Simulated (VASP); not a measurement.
Input:

```xyz
3
Lattice="0.0000 2.9970 2.9970 2.9970 0.0000 2.9970 2.9970 2.9970 0.0000" Properties=species:S:1:pos:R:3 pbc="T T T"
Al     1.4985     1.4985     1.4985
Al     4.4955     4.4955     4.4955
Au     2.9970     0.0000     2.9970
```

Level of theory: PBEsol GGA, VASP's PBE PAW potentials (set 64) (plane waves; VASP). Numerical set-up: 480 eV cut-off, 14×14×14 Γ-centred mesh, first-order Methfessel-Paxton smearing of 0.10 eV, potentials Al Au.

Stress in GPa, positive for a compressed cell; the cube axes lie along x, y and z, and the ions stay on their sites.

```json
[
 {"strain": "none", "σxx": "0.41", "σyy": "0.41", "σzz": "0.41"},
 {"strain": "εzz = +0.5 %", "σxx": "-0.09", "σyy": "-0.09", "σzz": "-0.34"},
 {"strain": "εzz = -0.5 %", "σxx": "0.92", "σyy": "0.92", "σzz": "1.16"},
 {"strain": "εzz = +1.0 %", "σxx": "-0.59", "σyy": "-0.59", "σzz": "-1.09"},
 {"strain": "εzz = -1.0 %", "σxx": "1.44", "σyy": "1.44", "σzz": "1.95"},
 {"strain": "εzz = +1.5 %", "σxx": "-1.05", "σyy": "-1.05", "σzz": "-1.82"},
 {"strain": "εzz = -1.5 %", "σxx": "1.96", "σyy": "1.96", "σzz": "2.77"},
 {"strain": "εzz = +2.0 %", "σxx": "-1.50", "σyy": "-1.50", "σzz": "-2.53"},
 {"strain": "εzz = -2.0 %", "σxx": "2.50", "σyy": "2.50", "σzz": "3.63"}
]
```

Problem. Fit C11 and C12 to these rows, and predict the stress for εzz = -3.0 %.

Solution. Least squares on Δσ_i = −C11 ε_i − C12 (ε_j + ε_k) over all components shown gives C11 = 153 GPa and C12 = 100 GPa, and so σxx, σyy, σzz = 3.42, 3.42, 5.01 GPa. The run gave 3.60, 3.60, 5.45 GPa; the difference holds the non-linear terms and numerical noise.

Left out are shears, moved atoms, failed runs and, from the fit, strains over 2.5 %.

The compound is AuAl2 in the fluorite structure. The electron count is odd and the run is not spin-polarised, which forces a metal.
